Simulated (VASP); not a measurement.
Calculation: LDA (Ceperley-Alder, Perdew-Zunger), VASP's LDA PAW potentials (set 64) (plane waves; VASP 6.6.1).

A VASP calculation is set up with these files.

### KPOINTS
```
Automatic mesh
0
Gamma
7 7 1
0 0 0
```

### INCAR
```
! general
SYSTEM  = FePt
PREC    = Accurate
ENCUT   = 525
LREAL   = F
LASPH   = T

! electronic loop
EDIFF   = 1E-6
NELM    = 100
ALGO    = Normal
LMAXMIX = 6

! smearing
ISMEAR  = 1
SIGMA   = 0.272

! spin
ISPIN   = 2

! ions
ISIF    = 2

! output
LWAVE   = F
LCHARG  = F
LORBIT  = 11
```

File POSCAR:
```
FePt
35.2120
  0.0774735885   0.0000000000   0.0000000000
  0.0000000000   0.0774735885   0.0000000000
  0.0000000000   0.0000000000   0.5000000000
Fe Pt
2 2
Cart
 -0.0031613873  -0.0003294952   0.2247805000
 -0.0011387068  -0.0030425428   0.3283170000
  0.0392088408   0.0405836097   0.1711715000
  0.0425648418   0.0402620168   0.2757345000
```

POTCAR, in this order: Fe Pt (LDA.64 set). Program: vasp_std. The INCAR's line for the spin-polarised start is left out here.

The run wrote:

### OSZICAR
```
       N       E                     dE             d eps       ncg     rms          rms(c)
DAV:   1     0.289738100072E+03    0.28974E+03   -0.15141E+04  2600   0.130E+03
DAV:   2    -0.233163042599E+00   -0.28997E+03   -0.26458E+03  2724   0.305E+02
DAV:   3    -0.325556848655E+02   -0.32323E+02   -0.28309E+02  3684   0.115E+02
DAV:   4    -0.341593390807E+02   -0.16037E+01   -0.15732E+01  3058   0.250E+01
DAV:   5    -0.341937865831E+02   -0.34448E-01   -0.34395E-01  3154   0.395E+00    0.229E+01
DAV:   6    -0.550974104361E+02   -0.20904E+02   -0.11071E+02  3756   0.146E+02    0.547E+01
DAV:   7    -0.322575985172E+02    0.22840E+02   -0.87966E+01  4222   0.958E+01    0.139E+01
DAV:   8    -0.345150945285E+02   -0.22575E+01   -0.38629E+01  3954   0.750E+01    0.282E+01
DAV:   9    -0.371775557214E+02   -0.26625E+01   -0.52393E+01  4034   0.766E+01    0.344E+01
DAV:  10    -0.313608748866E+02    0.58167E+01   -0.73620E+00  4118   0.423E+01    0.118E+01
DAV:  11    -0.312740316866E+02    0.86843E-01   -0.28083E+00  3806   0.148E+01    0.855E+00
DAV:  12    -0.309575301644E+02    0.31650E+00   -0.15979E+00  3972   0.162E+01    0.343E+00
DAV:  13    -0.309698157300E+02   -0.12286E-01   -0.13589E-01  3652   0.422E+00    0.245E+00
DAV:  14    -0.309798055511E+02   -0.99898E-02   -0.68182E-02  3904   0.475E+00    0.135E+00
DAV:  15    -0.310093635985E+02   -0.29558E-01   -0.39641E-02  3926   0.250E+00    0.114E+00
DAV:  16    -0.310131754553E+02   -0.38119E-02   -0.12304E-02  3786   0.165E+00    0.565E-01
DAV:  17    -0.310153256441E+02   -0.21502E-02   -0.51655E-03  3952   0.850E-01    0.335E-01
DAV:  18    -0.310173998036E+02   -0.20742E-02   -0.11009E-03  3672   0.339E-01    0.297E-01
DAV:  19    -0.310206512450E+02   -0.32514E-02   -0.63746E-04  3402   0.293E-01    0.186E-01
DAV:  20    -0.310247927071E+02   -0.41415E-02   -0.89548E-04  3162   0.299E-01    0.102E-01
DAV:  21    -0.310265727759E+02   -0.17801E-02   -0.44620E-04  3504   0.136E-01    0.658E-02
DAV:  22    -0.310267780964E+02   -0.20532E-03   -0.44503E-05  3308   0.704E-02    0.373E-02
DAV:  23    -0.310268339357E+02   -0.55839E-04   -0.18884E-05  3416   0.475E-02    0.137E-02
DAV:  24    -0.310268538331E+02   -0.19897E-04   -0.36352E-06  2188   0.261E-02    0.101E-02
DAV:  25    -0.310268712338E+02   -0.17401E-04   -0.10679E-06  2040   0.119E-02    0.923E-03
DAV:  26    -0.310268833416E+02   -0.12108E-04   -0.59351E-07  1906   0.101E-02    0.618E-03
DAV:  27    -0.310268905216E+02   -0.71801E-05   -0.39784E-07  1892   0.635E-03    0.413E-03
DAV:  28    -0.310268970065E+02   -0.64849E-05   -0.50040E-07  1936   0.473E-03    0.256E-03
DAV:  29    -0.310268980890E+02   -0.10824E-05   -0.12565E-07  1746   0.358E-03    0.158E-03
DAV:  30    -0.310268980499E+02    0.39066E-07   -0.73367E-08  1682   0.203E-03
   1 F= -.31026898E+02 E0= -.31029634E+02  d E =0.820703E-02  mag=     6.6777
```

File OUTCAR:
```
------------------------ aborting loop because EDIFF is reached ----------------------------------------
  FORCE on cell =-STRESS in cart. coord.  units (eV):
  Direction    XX          YY          ZZ          XY          YZ          ZX
  --------------------------------------------------------------------------------------
  Total       -6.8488267     -6.7421659     -2.5591660      0.3268349      0.6255964     -0.1475986
  in kB      -83.7485562    -82.4442905    -31.2938941      3.9965895      7.6498930     -1.8048594
  external PRESSURE =     -65.8289136 kB  Pullay stress =       0.0000000 kB
  volume of cell :      131.02
      direct lattice vectors                 reciprocal lattice vectors
     2.728000000  0.000000000  0.000000000     0.366568915  0.000000000  0.000000000
     0.000000000  2.728000000  0.000000000     0.000000000  0.366568915  0.000000000
     0.000000000  0.000000000 17.606000000     0.000000000  0.000000000  0.056798819
 POSITION                                       TOTAL-FORCE (eV/Angst)
 -----------------------------------------------------------------------------------
      2.61668      2.71640      7.91497         0.787709      0.253258     -1.261912
      2.68790      2.62087     11.56070         0.333095      0.356604     -0.518459
      1.38062      1.42903      6.02729        -0.176306     -0.114388      1.042134
      1.49879      1.41771      9.70916        -0.944498     -0.495475      0.738237
 -----------------------------------------------------------------------------------
    total drift:                                0.000885     -0.000729      0.000573
  FREE ENERGIE OF THE ION-ELECTRON SYSTEM (eV)
  ---------------------------------------------------
  free  energy   TOTEN  =       -31.0268980499 eV

  energy  without entropy=      -31.0351050760  energy(sigma->0) =      -31.02963373

 total charge

# of ion       s       p       d       tot
------------------------------------------
    1        0.416   0.456   6.162   7.035
    2        0.401   0.310   6.144   6.854
    3        0.688   0.399   8.067   9.154
    4        0.726   0.677   8.073   9.475
--------------------------------------------------
tot          2.231   1.841  28.445  32.518

 magnetization (x)

# of ion       s       p       d       tot
------------------------------------------
    1        0.004   0.004   2.852   2.860
    2        0.008   0.007   2.913   2.928
    3       -0.007   0.002   0.334   0.329
    4       -0.024  -0.055   0.458   0.380
--------------------------------------------------
tot         -0.018  -0.042   6.557   6.498
```
(Selected blocks of OUTCAR.)

### OUTCAR
```
 val. band max:        0.6269864057   @ k =  -0.1429   0.4286   0.0000

 cond. band min:       0.6347357870   @ k =   0.1429   0.4286   0.0000


 Fermi energy:         0.6307451800

 spin component 1

 k-point     1 :       0.0000    0.0000    0.0000
  band No.  band energies     occupation
      1      -8.4644      1.00000
      2      -6.7470      1.00000
      3      -5.5337      1.00000
      4      -5.3433      1.00000
      5      -4.6795      1.00000
      6      -4.5615      1.00000
      7      -2.9039      1.00000
      8      -2.7293      1.00000
      9      -2.3161      1.00000
     10      -2.2895      1.00000
     11      -1.9687      1.00000
     12      -1.5867      1.00000
     13      -1.5132      1.00000
     14      -1.3871      1.00000
     15      -1.3276      1.00000
     16      -1.1787      1.00000
     17      -0.8706      1.00000
     18      -0.5590      1.00000
     19      -0.4364      1.00000
     20      -0.0565      1.00103
     21       0.1187      1.01147
     22       0.2672      1.03381
     23       0.5533      0.73034
     24       0.6494      0.44197
     25       2.3929     -0.00000
     26       5.5520     -0.00000

 k-point     2 :       0.1429    0.0000    0.0000
  band No.  band energies     occupation
      1      -7.9655      1.00000
      2      -6.3088      1.00000
      3      -5.2691      1.00000
      4      -4.9795      1.00000
      5      -4.5426      1.00000
      6      -4.1483      1.00000
      7      -3.0730      1.00000
      8      -2.6794      1.00000
      9      -2.3822      1.00000
     10      -2.2050      1.00000
     11      -2.1269      1.00000
     12      -1.8362      1.00000
     13      -1.6906      1.00000
     14      -1.4306      1.00000
     15      -1.2761      1.00000
     16      -1.1699      1.00000
     17      -1.0456      1.00000
     18      -0.8543      1.00000
     19      -0.4704      1.00000
     20      -0.3336      1.00000
...
```

The cell holds a wide vacuum, so values per volume refer to the whole cell. The run has a spin-polarised start. Unless said otherwise, spin-orbit coupling is left out, though it shifts the bands of the heavy elements here.

The cell is a thin (001) slab of L1₀ FePt with vacuum, with alternating Fe and Pt layers. Its atoms are displaced at random from their ideal sites and not relaxed, hence the large forces.
